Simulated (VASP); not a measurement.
# PW (wurtzite type) (P6_3mc) in VASP: single point with PBE

Aim: the single point of PW (wurtzite type) with PBE.

Program: VASP 6.6.1. These are calculated values, not measurements. Logs are shortened: lines on timing, memory, paths and dates and some standing lists are left out, and cuts for length are marked.

### Step 1. The cell of the first run

The structure is hexagonal, space group P6_3mc (No. 186). Conventional cell: a = 2.483 Å, b = 2.483 Å, c = 7.845 Å, α = 90.00°, β = 90.00°, γ = 120.00°. W (site symmetry 3m) has 4 P at 2.15 to 2.28 Å and 6 W at 2.48 Å within 2.8 Å. P (site symmetry 3m) has 4 W at 2.15 to 2.28 Å and 6 P at 2.48 Å within 2.8 Å.

### Step 2. Single point, PBE

Input file INCAR:

```
SYSTEM = PW
PREC = Accurate
ENCUT = 500
EDIFF = 1E-6
ISMEAR = -1
SIGMA = 0.08
LREAL = .FALSE.
LASPH = .TRUE.
NELM = 120
ALGO = Normal
ISIF = 2
LWAVE = .FALSE.
LCHARG = .FALSE.
GGA = PE
NBANDS = 27
GGA_COMPAT = .FALSE.
```

Input file KPOINTS:

```
Automatic mesh
0
G
  10 10 6
  0 0 0
```

Input file POSCAR:

```
PW
1.0
    2.4825156216      0.0000000000      0.0000000000
   -1.2412578108      2.1499215936      0.0000000000
    0.0000000000      0.0000000000      7.8448666815
W P
2 2
Direct
    0.3333333333      0.6666666667      0.0508752721
    0.6666666667      0.3333333333      0.5508752721
    0.3333333333      0.6666666667      0.3251247279
    0.6666666667      0.3333333333      0.8251247279
```

Potentials or basis: VASP PAW PBE potentials, release 64 (W_sv, P).

Started as:

```
$ cat potpaw_PBE.64/W_sv/POTCAR potpaw_PBE.64/P/POTCAR > POTCAR
$ mpirun -np 1 vasp_std > vasp.out
```

OUTCAR:

```text
SYSTEM = PW
   PREC = Accurate
   ENCUT = 500
   EDIFF = 1E-6
   ISMEAR = -1
   LREAL = .FALSE.
   LASPH = .TRUE.
   NELM = 120
   ISIF = 2
   GGA = PE

 ion  position               nearest neighbor table
   1  0.333  0.667  0.051-   3 2.15   4 2.28   4 2.28   4 2.28
   2  0.667  0.333  0.551-   4 2.15   3 2.28   3 2.28   3 2.28
   3  0.333  0.667  0.325-   1 2.15   2 2.28   2 2.28   2 2.28
   4  0.667  0.333  0.825-   2 2.15   1 2.28   1 2.28   1 2.28

  LATTYP: Found a hexagonal cell.
 ALAT       =     2.4825156216
 C/A-ratio  =     3.1600472574

  Lattice vectors:

 A1 = (   2.4825156216,   0.0000000000,   0.0000000000)
 A2 = (  -1.2412578108,   2.1499215936,   0.0000000000)
 A3 = (   0.0000000000,   0.0000000000,   7.8448666815)

Analysis of symmetry for initial positions (statically):
=====================================================================
 Subroutine PRICEL returns:
 Original cell was already a primitive cell.

 Routine SETGRP: Setting up the symmetry group for a
 hexagonal supercell.

 Subroutine GETGRP returns: Found 12 space group operations
 (whereof  6 operations were pure point group operations)
 out of a pool of 24 trial point group operations.

The static configuration has the point symmetry C_3v.
 The point group associated with its full space group is C_6v.

Analysis of symmetry for dynamics (positions and initial velocities):
=====================================================================
 Subroutine PRICEL returns:
 Original cell was already a primitive cell.

 Routine SETGRP: Setting up the symmetry group for a
 hexagonal supercell.

 Subroutine GETGRP returns: Found 12 space group operations
 (whereof  6 operations were pure point group operations)
 out of a pool of 24 trial point group operations.

The dynamic configuration has the point symmetry C_3v.
 The point group associated with its full space group is C_6v.

 Subroutine INISYM returns: Found 12 space group operations
 (whereof  6 operations are pure point group operations),
 and found     1 'primitive' translations

----------------------------------------------------------------------------------------

                                     Primitive cell

  volume of cell :      41.8697

  direct lattice vectors                    reciprocal lattice vectors
     2.482515622  0.000000000  0.000000000     0.402817203  0.232566621  0.000000000
    -1.241257811  2.149921594  0.000000000     0.000000000  0.465133242  0.000000000
[... 89 lines left out ...]
   EDIFF  = 0.1E-05   stopping-criterion for ELM
   LREAL  =      F    real-space projection
   EDIFFG = 0.1E-04   stopping-criterion for IOM
   NSW    =      0    number of steps for IOM
   IBRION =     -1    ionic relax: 0-MD 1-quasi-New 2-CG
   NFREE  =      0    steps in history (QN), initial steepest desc. (CG)
   ISIF   =      2    stress and relaxation
   ISYM   =      2    0-nonsym 1-usesym 2-fastsym
   POTIM  = 0.5000    time-step for ionic-motion
   TEBEG  =    0.0;   TEEND  =   0.0 temperature during run
   PSTRESS=    0.0 pullay stress
   NELECT =      38.0000    total number of electrons
   NUPDOWN=      -1.0000    fix difference up-down
   EMIN   =  10.00;   EMAX   =-10.00  energy-range for DOS
   EFERMI =   0.00;   METHOD = LEGACY
   ISMEAR =    -1;   SIGMA  =   0.08  broadening in eV -4-tet -1-fermi 0-gaus
   EFERMI_NEDOS =   21; number of points for ismear=-14 and -15
   IALGO  =     38    algorithm
   IMIX   =      4    mixing-type and parameters
     AMIX     =   0.40;   BMIX     =  1.00
     AMIX_MAG =   1.60;   BMIX_MAG =  1.00
  volume/ion in A,a.u.               =      10.47        70.64
  Fermi-wavevector in a.u.,A,eV,Ry     =   1.585024  2.995262 34.181951  2.512303
  Thomas-Fermi vector in A             =   2.684552
   LORBIT       =      0    0 simple, 1 ext, 2 COOP (PROOUT), +10 PAW based schemes
   GGA     = PE    functional components
   LHFCALC =     F    Hartree Fock is set to
   AEXX    =    0.0000 exact exchange contribution
   IVDW    =     0    specifies the selected vdW correction
   LEPSILON=     F    determine dielectric tensor
   LRPA    =     F    only Hartree local field effects (RPA)
 non-spin polarized calculation
  energy-cutoff  :      500.00
  volume of cell :       41.87
 maximum number of plane-waves:      1096
   NGX =  9   NGY =  9   NGZ = 29

 number of electron      37.9999995 magnetization

 Free energy of the ion-electron system (eV)
  ---------------------------------------------------
  ext. energy  EPLUGINS =         0.00000000
  ---------------------------------------------------
  free energy    TOTEN  =       -27.34246151 eV

  energy without entropy =      -27.31173031  energy(sigma->0) =      -27.32709591

 E-fermi :  16.3561     XC(G=0): -14.5241

 val. band max:       16.3543565226   @ k =   0.3000   0.0000   0.3333
 cond. band min:      16.3619775751   @ k =   0.3000   0.1000   0.3333
 fundamental gap:      0.0076210525
 Fermi energy:        16.3560902509

 k-point     1 :       0.0000    0.0000    0.0000
  band No.  band energies     occupation
      1     -57.1345      2.00000
      2     -57.1334      2.00000
      3     -22.1889      2.00000
      4     -22.1018      2.00000
      5     -20.0431      2.00000
      6     -20.0431      2.00000
[... 709 lines left out ...]
     26      24.7617      0.00000
     27      25.5479      0.00000

 [... further k-points ...]

------------------------ aborting loop because EDIFF is reached ----------------------------------------

  FORCE on cell =-STRESS in cart. coord.  units (eV):
  Direction    XX          YY          ZZ          XY          YZ          ZX
  --------------------------------------------------------------------------------------
  -------------------------------------------------------------------------------------
  Total       47.7345911     47.7345911     47.2204063      0.0000000     -0.0000000     -0.0000000
  in kB     1826.6006601   1826.6006601   1806.9249851      0.0000000     -0.0000000     -0.0000000
  external PRESSURE =    1820.0421018 kB  Pullay stress =       0.0000000 kB

 VOLUME and BASIS-vectors are now :
 -----------------------------------------------------------------------------
  energy-cutoff  :      500.00
  volume of cell :       41.87
      direct lattice vectors                 reciprocal lattice vectors
     2.482515622  0.000000000  0.000000000     0.402817203  0.232566621  0.000000000
    -1.241257811  2.149921594  0.000000000     0.000000000  0.465133242  0.000000000
     0.000000000  0.000000000  7.844866682     0.000000000  0.000000000  0.127471892

 POSITION                                       TOTAL-FORCE (eV/Angst)
 -----------------------------------------------------------------------------------
     -0.00000      1.43328      0.39911        -0.000000     -0.000000      0.018147
      1.24126      0.71664      4.32154         0.000000      0.000000      0.018147
     -0.00000      1.43328      2.55056        -0.000000      0.000000     -0.018147
      1.24126      0.71664      6.47299         0.000000      0.000000     -0.018147
 -----------------------------------------------------------------------------------
    total drift:                               -0.000000      0.000000     -0.000392

  FREE ENERGIE OF THE ION-ELECTRON SYSTEM (eV)
  ---------------------------------------------------
  free  energy   TOTEN  =       -27.3424615069 eV

  energy  without entropy=      -27.3117303133  energy(sigma->0) =      -27.32709591
```

OSZICAR:

```text
N       E                     dE             d eps       ncg     rms          rms(c)
DAV:   1     0.404558215200E+03    0.40456E+03   -0.21037E+04  3024   0.157E+03
DAV:   2    -0.997232742190E+01   -0.41453E+03   -0.40452E+03  3226   0.473E+02
DAV:   3    -0.280782811331E+02   -0.18106E+02   -0.17707E+02  3710   0.949E+01
DAV:   4    -0.283109310363E+02   -0.23265E+00   -0.23169E+00  3491   0.103E+01
DAV:   5    -0.283130106723E+02   -0.20796E-02   -0.20791E-02  3657   0.108E+00    0.614E+01
DAV:   6    -0.276108252985E+02    0.70219E+00   -0.79141E-01  3610   0.731E+00    0.321E+01
DAV:   7    -0.273481527372E+02    0.26267E+00   -0.41768E-01  3395   0.432E+00    0.242E+00
DAV:   8    -0.273435591169E+02    0.45936E-02   -0.38545E-02  3522   0.116E+00    0.624E-01
DAV:   9    -0.273426412251E+02    0.91789E-03   -0.16420E-03  3528   0.355E-01    0.323E-01
DAV:  10    -0.273424621113E+02    0.17911E-03   -0.73903E-04  3593   0.239E-01    0.451E-02
DAV:  11    -0.273424593355E+02    0.27758E-05   -0.47244E-05  3400   0.560E-02    0.229E-02
DAV:  12    -0.273424606012E+02   -0.12657E-05   -0.25721E-06  2835   0.136E-02    0.733E-03
DAV:  13    -0.273424615069E+02   -0.90569E-06   -0.75719E-07  1797   0.877E-03
   1 F= -.27342462E+02 E0= -.27327096E+02  d E =-.307312E-01
```

stdout:

```text
POSCAR found type information on POSCAR W P
 POSCAR found :  2 types and       4 ions
 scaLAPACK will be used
 LDA part: xc-table for (Slater+PW92), standard interpolation
 POSCAR, INCAR and KPOINTS ok, starting setup
 FFT: planning ... GRIDC
 FFT: planning ... GRID_SOFT
 FFT: planning ... GRID
 WAVECAR not read
 entering main loop
```

Wall time 58 s (1 thread of Intel Xeon (Emerald Rapids), shared host); peak memory 0.18 GiB.

What came out:

```
Free energy            : -27.3425 eV
Pressure               : 182.0 GPa
Largest force          : 0.018 eV/Å
Band gap on the k mesh : zero (bands 19 and 20 overlap by 4.71 eV)
```

Forces in eV/Å, atoms in the order of the input:
```
W    0.000  0.000  0.018
W    0.000  0.000  0.018
P    0.000  0.000 -0.018
P    0.000  0.000 -0.018
```

Levels at points of the mesh, in eV from the Fermi level:
| k point | band 17 | band 18 | band 19 | band 20 | band 21 | band 22 |
| --- | --- | --- | --- | --- | --- | --- |
| (0.00, 0.00, 0.00) | -1.18 | -1.18 | 2.68 | 2.68 | 3.33 | 3.33 |
| (0.50, 0.00, 0.00) | -2.72 | -1.13 | -0.15 | 0.50 | 3.67 | 5.55 |
| (0.00, 0.00, 0.50) | -1.21 | -1.21 | 2.99 | 2.99 | 2.99 | 2.99 |
| (0.50, 0.00, 0.50) | -0.52 | -0.52 | 0.34 | 0.34 | 4.16 | 4.16 |

Caveat: the cell stands under pressure; spin-orbit coupling is left out, which moves the levels of the heavy elements.
